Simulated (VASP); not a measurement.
Level of theory: PBE GGA, VASP's PBE PAW potentials (set 64) (plane waves; VASP).

A VASP calculation is set up with these files.

### KPOINTS
```
Automatic mesh
0
Gamma
10 7 1
0 0 0
```

INCAR:
```
# general
SYSTEM =Ir(110) slab
PREC   =Normal
ENCUT  =400
LREAL  =.FALSE.
LASPH  =.TRUE.

# electronic loop
EDIFF  =1E-5
NELM   =100
NELMIN =4
ALGO   =Normal
LMAXMIX=6

# smearing
ISMEAR =1
SIGMA  =0.1

# functional
GGA    =PE

# ions
IBRION =2
NSW    =50
ISIF   =2
EDIFFG =-0.03

# output
LWAVE  =.TRUE.
LCHARG =.FALSE.

# other
LDIPOL =.TRUE.
IDIPOL =3
DIPOL  =0.5 0.5 0.5
```

File POSCAR:
```
Ir(110) slab
1
    2.7377969646     0.0000000000     0.0000000000
    0.0000000000     3.8718296550    -0.0000000000
   -0.0000000000    -0.0000000000    26.0755224481
Ir
8
Direct
  0.0000000000   0.0000000000   0.3162590000
  0.5000000000   0.5000000000   0.3687560000
  0.0000000000   0.0000000000   0.4212540000
  0.5000000000   0.5000000000   0.4737510000
  0.0000000000   0.0000000000   0.5262490000
  0.5000000000   0.5000000000   0.5787460000
  0.0000000000   0.0000000000   0.6312440000
  0.5000000000   0.5000000000   0.6837410000
```

POTCAR, in this order: Ir (PBE.64 set). Program: vasp_std.

What VASP printed:

### OSZICAR
```
       N       E                     dE             d eps       ncg     rms          rms(c)
DAV:   1     0.625531935055E+03    0.62553E+03   -0.26292E+04  2064   0.120E+03
DAV:   2    -0.590846300815E+01   -0.63144E+03   -0.59616E+03  2137   0.414E+02
DAV:   3    -0.663056413716E+02   -0.60397E+02   -0.57330E+02  2786   0.112E+02
DAV:   4    -0.709370813732E+02   -0.46314E+01   -0.43736E+01  2901   0.295E+01
DAV:   5    -0.712032023859E+02   -0.26612E+00   -0.25336E+00  3119   0.553E+00    0.355E+01
DAV:   6    -0.695897591280E+02    0.16134E+01   -0.20169E+01  3260   0.309E+01    0.254E+01
DAV:   7    -0.101162808222E+03   -0.31573E+02   -0.23210E+02  3968   0.110E+02    0.469E+01
DAV:   8    -0.786704632548E+02    0.22492E+02   -0.52584E+01  3489   0.437E+01    0.268E+01
DAV:   9    -0.710468511259E+02    0.76236E+01   -0.43077E+01  3442   0.567E+01    0.174E+01
DAV:  10    -0.666436553464E+02    0.44032E+01   -0.21917E+01  3557   0.307E+01    0.487E+00
DAV:  11    -0.668527790693E+02   -0.20912E+00   -0.23949E+00  3258   0.936E+00    0.389E+00
DAV:  12    -0.668403106572E+02    0.12468E-01   -0.32804E-01  3357   0.547E+00    0.337E+00
DAV:  13    -0.668027863518E+02    0.37524E-01   -0.39602E-02  3130   0.133E+00    0.210E+00
DAV:  14    -0.667667379145E+02    0.36048E-01   -0.13591E-01  3612   0.249E+00    0.497E-01
DAV:  15    -0.667668883992E+02   -0.15048E-03   -0.17888E-02  3105   0.104E+00    0.369E-01
DAV:  16    -0.667661720610E+02    0.71634E-03   -0.32825E-03  3334   0.440E-01    0.289E-01
DAV:  17    -0.667657505797E+02    0.42148E-03   -0.89398E-04  3216   0.210E-01    0.196E-01
DAV:  18    -0.667657486423E+02    0.19374E-05   -0.97633E-05  2808   0.835E-02
   1 F= -.66765749E+02 E0= -.66766532E+02  d E =-.667657E+02
       N       E                     dE             d eps       ncg     rms          rms(c)
DAV:   1    -0.668814469312E+02   -0.11570E+00   -0.77044E+01  2064   0.344E+01    0.215E+00
DAV:   2    -0.674649305178E+02   -0.58348E+00   -0.38606E+00  3293   0.145E+01    0.680E+00
DAV:   3    -0.670181016981E+02    0.44683E+00   -0.17754E+00  3578   0.115E+01    0.163E+00
DAV:   4    -0.670248944897E+02   -0.67928E-02   -0.25694E-01  3479   0.376E+00    0.212E+00
DAV:   5    -0.670229977787E+02    0.18967E-02   -0.36132E-02  3340   0.160E+00    0.193E+00
DAV:   6    -0.670019071131E+02    0.21091E-01   -0.77266E-02  3418   0.223E+00    0.440E-01
DAV:   7    -0.670017201863E+02    0.18693E-03   -0.22682E-02  3436   0.123E+00    0.314E-01
DAV:   8    -0.670005473009E+02    0.11729E-02   -0.48675E-03  3368   0.656E-01    0.168E-01
DAV:   9    -0.670003623043E+02    0.18500E-03   -0.13964E-03  3197   0.290E-01    0.924E-02
DAV:  10    -0.670002770588E+02    0.85246E-04   -0.43517E-04  3269   0.149E-01    0.249E-02
DAV:  11    -0.670002881851E+02   -0.11126E-04   -0.59199E-05  2219   0.661E-02    0.105E-02
DAV:  12    -0.670002931039E+02   -0.49188E-05   -0.70179E-06  1152   0.193E-02
   2 F= -.67000293E+02 E0= -.67001472E+02  d E =-.234544E+00
       N       E                     dE             d eps       ncg     rms          rms(c)
DAV:   1    -0.670065920015E+02   -0.63038E-02   -0.59838E+00  2064   0.950E+00    0.537E-01
DAV:   2    -0.670445487100E+02   -0.37957E-01   -0.24032E-01  3332   0.356E+00    0.180E+00
DAV:   3    -0.670150941564E+02    0.29455E-01   -0.12002E-01  3426   0.296E+00    0.498E-01
DAV:   4    -0.670145333418E+02    0.56081E-03   -0.10223E-02  3326   0.785E-01    0.508E-01
DAV:   5    -0.670145991078E+02   -0.65766E-04   -0.66371E-04  2774   0.188E-01    0.499E-01
DAV:   6    -0.670140162124E+02    0.58290E-03   -0.43289E-03  3602   0.516E-01    0.185E-01
DAV:   7    -0.670137584841E+02    0.25773E-03   -0.24579E-03  3399   0.401E-01    0.102E-01
DAV:   8    -0.670136746838E+02    0.83800E-04   -0.43803E-04  3377   0.186E-01    0.725E-02
DAV:   9    -0.670136536142E+02    0.21070E-04   -0.71053E-05  2440   0.542E-02    0.317E-02
DAV:  10    -0.670136522008E+02    0.14134E-05   -0.20415E-05  1176   0.287E-02
   3 F= -.67013652E+02 E0= -.67014492E+02  d E =-.247904E+00
       N       E                     dE             d eps       ncg     rms          rms(c)
DAV:   1    -0.670270056906E+02   -0.13352E-01   -0.69486E+00  2064   0.104E+01    0.411E-01
DAV:   2    -0.670430777401E+02   -0.16072E-01   -0.14250E-01  3150   0.265E+00    0.731E-01
DAV:   3    -0.670388179495E+02    0.42598E-02   -0.47881E-02  3498   0.187E+00    0.620E-01
DAV:   4    -0.670372290754E+02    0.15889E-02   -0.45025E-03  3392   0.571E-01    0.364E-01
DAV:   5    -0.670375683293E+02   -0.33925E-03   -0.34214E-03  3395   0.480E-01    0.434E-01
DAV:   6    -0.670363688481E+02    0.11995E-02   -0.48843E-03  3540   0.530E-01    0.532E-02
DAV:   7    -0.670364209919E+02   -0.52144E-04   -0.55263E-04  3003   0.197E-01    0.633E-02
DAV:   8    -0.670364034891E+02    0.17503E-04   -0.72081E-05  2376   0.774E-02    0.430E-02
DAV:   9    -0.670363887201E+02    0.14769E-04   -0.82389E-05  2613   0.659E-02    0.662E-03
DAV:  10    -0.670363904400E+02   -0.17199E-05   -0.99461E-06  1100   0.297E-02
   4 F= -.67036390E+02 E0= -.67036511E+02  d E =-.227382E-01
       N       E                     dE             d eps       ncg     rms          rms(c)
DAV:   1    -0.670348663205E+02    0.15224E-02   -0.67107E+00  2064   0.102E+01    0.427E-01
DAV:   2    -0.670498219148E+02   -0.14956E-01   -0.13469E-01  3121   0.256E+00    0.680E-01
DAV:   3    -0.670468825553E+02    0.29394E-02   -0.50526E-02  3506   0.190E+00    0.683E-01
DAV:   4    -0.670449931857E+02    0.18894E-02   -0.41975E-03  3311   0.550E-01    0.425E-01
DAV:   5    -0.670452718276E+02   -0.27864E-03   -0.36792E-03  3370   0.497E-01    0.463E-01
DAV:   6    -0.670438804538E+02    0.13914E-02   -0.54288E-03  3588   0.575E-01    0.546E-02
DAV:   7    -0.670439412527E+02   -0.60799E-04   -0.54788E-04  2980   0.194E-01    0.661E-02
DAV:   8    -0.670439325141E+02    0.87386E-05   -0.60515E-05  2310   0.786E-02
   5 F= -.67043933E+02 E0= -.67043574E+02  d E =-.302803E-01
       N       E                     dE             d eps       ncg     rms          rms(c)
DAV:   1    -0.670449275836E+02   -0.98633E-03   -0.32825E+00  2064   0.700E+00    0.370E-01
DAV:   2    -0.670625338922E+02   -0.17606E-01   -0.11733E-01  3300   0.259E+00    0.117E+00
DAV:   3    -0.670495001510E+02    0.13034E-01   -0.53636E-02  3437   0.197E+00    0.300E-01
DAV:   4    -0.670492543385E+02    0.24581E-03   -0.37999E-03  3334   0.468E-01    0.297E-01
DAV:   5    -0.670491923364E+02    0.62002E-04   -0.43514E-04  3109   0.184E-01    0.265E-01
DAV:   6    -0.670490426248E+02    0.14971E-03   -0.14766E-03  3303   0.265E-01    0.104E-01
DAV:   7    -0.670489276529E+02    0.11497E-03   -0.11387E-03  3355   0.308E-01    0.506E-02
DAV:   8    -0.670489005061E+02    0.27147E-04   -0.13928E-04  3045   0.110E-01    0.198E-02
DAV:   9    -0.670488985295E+02    0.19766E-05   -0.17926E-05  1151   0.276E-02
   6 F= -.67048899E+02 E0= -.67048528E+02  d E =-.496602E-02
       N       E                     dE             d eps       ncg     rms          rms(c)
DAV:   1    -0.670489127107E+02   -0.12205E-04   -0.60865E-02  2064   0.951E-01    0.496E-02
DAV:   2    -0.670491693431E+02   -0.25663E-03   -0.17075E-03  3259   0.299E-01    0.137E-01
DAV:   3    -0.670489932234E+02    0.17612E-03   -0.68867E-04  3340   0.229E-01    0.385E-02
DAV:   4    -0.670489910052E+02    0.22182E-05   -0.72431E-05  2547   0.666E-02
   7 F= -.67048991E+02 E0= -.67048646E+02  d E =-.505849E-02
```

### OUTCAR
```
------------------------ aborting loop because EDIFF is reached ----------------------------------------
  FORCE on cell =-STRESS in cart. coord.  units (eV):
  Direction    XX          YY          ZZ          XY          YZ          ZX
  --------------------------------------------------------------------------------------
  Total       -6.0289847     -0.6415342     -0.4413366      0.0000000      0.0000000      0.0000000
  in kB      -34.9465465     -3.7186037     -2.5581736      0.0000000      0.0000000      0.0000000
  external PRESSURE =     -13.7411079 kB  Pullay stress =       0.0000000 kB
  volume of cell :      276.41
      direct lattice vectors                 reciprocal lattice vectors
     2.737796965  0.000000000  0.000000000     0.365257180  0.000000000  0.000000000
     0.000000000  3.871829655  0.000000000     0.000000000  0.258275825  0.000000000
     0.000000000  0.000000000 26.075522448     0.000000000  0.000000000  0.038350142
 POSITION                                       TOTAL-FORCE (eV/Angst)
 -----------------------------------------------------------------------------------
      0.00000      0.00000      8.38281         0.000000      0.000000      0.015678
      1.36890      1.93591      9.53526         0.000000      0.000000      0.024265
      0.00000      0.00000     11.00931         0.000000      0.000000      0.023084
      1.36890      1.93591     12.38039         0.000000      0.000000      0.021481
      0.00000      0.00000     13.69514         0.000000      0.000000     -0.021481
      1.36890      1.93591     15.06622         0.000000      0.000000     -0.023084
      0.00000      0.00000     16.54026         0.000000      0.000000     -0.024265
      1.36890      1.93591     17.69271         0.000000      0.000000     -0.015678
 -----------------------------------------------------------------------------------
    total drift:                                0.000000     -0.000000      0.000000
  FREE ENERGIE OF THE ION-ELECTRON SYSTEM (eV)
  ---------------------------------------------------
  free  energy   TOTEN  =       -67.0489910052 eV

  energy  without entropy=      -67.0479563505  energy(sigma->0) =      -67.04864612

 reached required accuracy - stopping structural energy minimisation
```
(Selected blocks of OUTCAR.)

CONTCAR:
```
Ir(110) slab
   1.00000000000000
     2.7377969646000002    0.0000000000000000    0.0000000000000000
     0.0000000000000000    3.8718296550000000    0.0000000000000000
     0.0000000000000000    0.0000000000000000   26.0755224480999992
  Ir
     8
Direct
     0.0000000000000000    0.0000000000000000    0.3214821086947222
     0.5000000000000000    0.5000000000000000    0.3656787650519842
     0.0000000000000000    0.0000000000000000    0.4222084421038786
     0.5000000000000000    0.5000000000000000    0.4747895860569291
     0.0000000000000000    0.0000000000000000    0.5252104139430709
     0.5000000000000000    0.5000000000000000    0.5777915578961215
     0.0000000000000000    0.0000000000000000    0.6343212349480158
     0.5000000000000000    0.5000000000000000    0.6785178913052780
```

File OUTCAR:
```
 val. band max:        1.3488841889   @ k =   0.0000   0.0000   0.0000

 cond. band min:       1.3681826087   @ k =   0.2000   0.4286   0.0000


 Fermi energy:         1.3499254665

 k-point     1 :       0.0000    0.0000    0.0000
  band No.  band energies     occupation
      1      -9.1108      2.00000
      2      -8.0141      2.00000
      3      -6.7280      2.00000
      4      -6.0165      2.00000
      5      -5.4521      2.00000
      6      -5.4421      2.00000
      7      -5.1444      2.00000
      8      -4.9335      2.00000
      9      -4.5698      2.00000
     10      -4.0698      2.00000
     11      -3.4635      2.00000
     12      -3.2582      2.00000
     13      -3.2108      2.00000
     14      -2.9051      2.00000
     15      -2.7770      2.00000
     16      -2.4605      2.00000
     17      -2.3840      2.00000
     18      -2.2736      2.00000
     19      -2.1787      2.00000
     20      -1.9832      2.00000
     21      -1.8759      2.00000
     22      -1.5065      2.00000
     23      -1.4982      2.00000
     24      -1.4738      2.00000
     25      -1.4589      2.00000
     26      -0.9526      2.00000
     27      -0.7957      2.00000
     28      -0.3491      2.00000
     29      -0.3104      2.00000
     30      -0.1605      2.00000
     31      -0.0909      2.00000
     32       0.1087      2.00000
     33       0.1180      2.00000
     34       0.2439      2.00000
     35       0.5098      2.00000
     36       0.5159      2.00000
     37       0.8650      2.00000
     38       1.3489      1.01762
     39       1.5434     -0.01965
     40       1.7325     -0.00000
     41       1.9753     -0.00000
     42       1.9993     -0.00000
     43       2.6039     -0.00000

 k-point     2 :       0.1000    0.0000    0.0000
  band No.  band energies     occupation
      1      -8.8278      2.00000
      2      -7.7482      2.00000
      3      -6.4991      2.00000
      4      -5.7785      2.00000
      5      -5.2638      2.00000
...
```

Unless said otherwise, spin-orbit coupling is left out, though it shifts the bands of the heavy elements here.

The cell is a thin slab with vacuum, built from Ir (fcc): (110) face.
